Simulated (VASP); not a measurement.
# KScO3 (Pm-3m) in VASP: further runs, part 2 of 2

VASP 6.6.1.

### 4 Single point, PBEsol

This run uses another cell than the first one, of 13.89 Å³/atom, 0.990 times its volume.

INCAR reads:

```
  PREC = Accurate
  ENCUT = 600
  EDIFF = 1E-6
  ISMEAR = 1
  SIGMA = 0.02
  LREAL = F
  LASPH = T
  NELM = 120
  ALGO = Normal
  ISIF = 2
  LWAVE = F
  LCHARG = F
  GGA = PS
  NBANDS = 27
  GGA_COMPAT = F
```

KPOINTS reads:

```
regular mesh
0
Gamma
  6 6 6
```

POSCAR reads:

```
KScO3
1.0
    4.1099949409      0.0000000000      0.0000000000
    0.0000000000      4.1099949409      0.0000000000
    0.0000000000      0.0000000000      4.1099949409
K Sc O
1 1 3
Direct
    0.0000000000      0.0000000000      0.0000000000
    0.5000000000      0.5000000000      0.5000000000
    0.5000000000      0.5000000000      0.0000000000
    0.0000000000      0.5000000000      0.5000000000
    0.5000000000      0.0000000000      0.5000000000
```

The run is started by

```
$ cat potpaw_PBE.64/K_sv/POTCAR potpaw_PBE.64/Sc_sv/POTCAR potpaw_PBE.64/O/POTCAR > POTCAR
$ mpirun -np 1 vasp_std > vasp.out
```

Wall time 37 s (1 thread of AMD EPYC 7R13 (Zen 3), shared host); peak memory 0.2 GiB.

Results (log left out):

```
Free energy            : -32.7945 eV
Pressure               : 1.7 GPa
Band gap on the k mesh : zero (band 19 reaches 0.42 eV, above the bottom of band 20 at -0.19 eV)
```

Levels at points of the mesh, in eV from the Fermi level:
```tsv
k point	band 16	band 17	band 18	band 19	band 20	band 21	band 22	band 23
(0.00, 0.00, 0.00)	-0.28	-0.28	0.32	0.32	0.32	5.37	5.37	5.37
(0.50, 0.00, 0.00)	-0.98	-0.98	-0.65	0.11	0.11	5.54	6.80	6.80
(0.50, 0.50, 0.00)	-1.19	-0.63	-0.63	-0.50	0.53	6.82	6.82	7.60
(0.50, 0.50, 0.50)	-2.17	-2.17	0.56	0.56	0.56	7.65	7.65	7.65
```

Caveat: the PAW data sets were made with another functional, which shifts forces and pressure a little.

### 5 Single point, PBEsol

INCAR reads:

```
SYSTEM = KScO3
  PREC = Accurate
  ENCUT = 600
  EDIFF = 1E-6
  ISMEAR = 1
  SIGMA = 0.02
  LREAL = .FALSE.
  LASPH = .TRUE.
  NELM = 120
  ALGO = Normal
  ISIF = 2
  LWAVE = .FALSE.
  LCHARG = .FALSE.
  GGA = PS
  NBANDS = 27
  GGA_COMPAT = .FALSE.
```

KPOINTS reads:

```
Automatic mesh
0
G
  6 6 6
  0 0 0
```

Edit POSCAR of step 4 so:

```diff
@@ -2,5 +2,5 @@
 1.0
-    4.1099949409      0.0000000000      0.0000000000
-    0.0000000000      4.1099949409      0.0000000000
-    0.0000000000      0.0000000000      4.1099949409
+    4.1237869736      0.0000000000      0.0000000000
+    0.0000000000      4.1237869736      0.0000000000
+    0.0000000000      0.0000000000      4.1237869736
 K Sc O
```

Potentials or basis: VASP PAW PBE potentials, release 64 (K_sv, Sc_sv, O).

The run is started by

```
$ cat potpaw_PBE.64/K_sv/POTCAR potpaw_PBE.64/Sc_sv/POTCAR potpaw_PBE.64/O/POTCAR > POTCAR
$ mpirun -np 1 vasp_std > vasp.out
```

OUTCAR:

```text
SYSTEM = KScO3
   PREC = Accurate
   ENCUT = 600
   EDIFF = 1E-6
   ISMEAR = 1
   LREAL = .FALSE.
   LASPH = .TRUE.
   NELM = 120
   ISIF = 2
   GGA = PS

 ion  position               nearest neighbor table
   1  0.000  0.000  0.000-   2 3.57   2 3.57   2 3.57   2 3.57   2 3.57   2 3.57   2 3.57   2 3.57

   2  0.500  0.500  0.500-   3 2.06   4 2.06   5 2.06   3 2.06   5 2.06   4 2.06   1 3.57   1 3.57
                             1 3.57   1 3.57   1 3.57   1 3.57   1 3.57   1 3.57
   3  0.500  0.500  0.000-   2 2.06   2 2.06
   4  0.000  0.500  0.500-   2 2.06   2 2.06
   5  0.500  0.000  0.500-   2 2.06   2 2.06

  LATTYP: Found a simple cubic cell.
 ALAT       =     4.1237869736

  Lattice vectors:

 A1 = (   4.1237869736,   0.0000000000,   0.0000000000)
 A2 = (   0.0000000000,   4.1237869736,   0.0000000000)
 A3 = (   0.0000000000,   0.0000000000,   4.1237869736)

Analysis of symmetry for initial positions (statically):
=====================================================================
 Subroutine PRICEL returns:
 Original cell was already a primitive cell.

 Routine SETGRP: Setting up the symmetry group for a
[... 171 lines left out ...]

 val. band max:       -0.1983493874   @ k =   0.3333   0.1667   0.0000
 cond. band min:      -0.0828332436   @ k =   0.5000   0.0000   0.0000
 fundamental gap:      0.1155161438
 Fermi energy:        -0.1945352624

 k-point     1 :       0.0000    0.0000    0.0000
  band No.  band energies     occupation
      1     -45.9947      2.00000
      2     -26.7140      2.00000
      3     -24.8365      2.00000
      4     -24.8365      2.00000
      5     -24.8365      2.00000
      6     -16.1632      2.00000
[... 589 lines left out ...]
     26       9.4325      0.00000
     27      10.6519      0.00000

------------------------ aborting loop because EDIFF is reached ----------------------------------------

  FORCE on cell =-STRESS in cart. coord.  units (eV):
  Direction    XX          YY          ZZ          XY          YZ          ZX
  --------------------------------------------------------------------------------------
  -------------------------------------------------------------------------------------
  Total        0.2900249      0.2900249      0.2900249     -0.0000000      0.0000000     -0.0000000
  in kB        6.6260889      6.6260889      6.6260889     -0.0000000      0.0000000     -0.0000000
  external PRESSURE =       6.6260889 kB  Pullay stress =       0.0000000 kB

 VOLUME and BASIS-vectors are now :
 -----------------------------------------------------------------------------
  energy-cutoff  :      600.00
  volume of cell :       70.13
      direct lattice vectors                 reciprocal lattice vectors
     4.123786974  0.000000000  0.000000000     0.242495552  0.000000000  0.000000000
     0.000000000  4.123786974  0.000000000     0.000000000  0.242495552  0.000000000
     0.000000000  0.000000000  4.123786974     0.000000000  0.000000000  0.242495552

 POSITION                                       TOTAL-FORCE (eV/Angst)
 -----------------------------------------------------------------------------------
      0.00000      0.00000      0.00000         0.000000      0.000000      0.000000
      2.06189      2.06189      2.06189         0.000000      0.000000      0.000000
      2.06189      2.06189      0.00000         0.000000      0.000000      0.000000
      0.00000      2.06189      2.06189         0.000000      0.000000      0.000000
      2.06189      0.00000      2.06189         0.000000      0.000000      0.000000
 -----------------------------------------------------------------------------------
    total drift:                                0.000000      0.000000      0.000000

  FREE ENERGIE OF THE ION-ELECTRON SYSTEM (eV)
  ---------------------------------------------------
  free  energy   TOTEN  =       -32.8008505703 eV

  energy  without entropy=      -32.8005208054  energy(sigma->0) =      -32.80074065
```

Wall time 36 s (1 thread of AMD EPYC 7R13 (Zen 3), shared host); peak memory 0.2 GiB.

Results:

```
Free energy            : -32.8009 eV
Pressure               : 0.7 GPa
Band gap on the k mesh : zero (band 19 reaches 0.36 eV, above the bottom of band 20 at -0.25 eV)
```

Caveat: the PAW data sets were made with another functional, which shifts forces and pressure a little.

### 6 Overview

```tsv
cell	k mesh	gap on the mesh (eV)	pressure (GPa)
a = 4.124 Å, 5 atoms	5 × 5 × 5	none	0.5
a = 4.124 Å, 5 atoms	6 × 6 × 6	none	0.7
a = 4.110 Å, 5 atoms	6 × 6 × 6	none	1.7
```

Alike in all rows: task single point; level PBEsol; potentials or basis VASP PAW PBE potentials, release 64 (K_sv, Sc_sv, O); no spin polarisation; cutoff (eV) 600; smearing methfessel-paxton 0.02 eV.

Caveats: the PAW data sets were made with another functional, which shifts forces and pressure a little.

Total energies depend on the potentials used, so only differences within one code and one set of settings carry meaning.
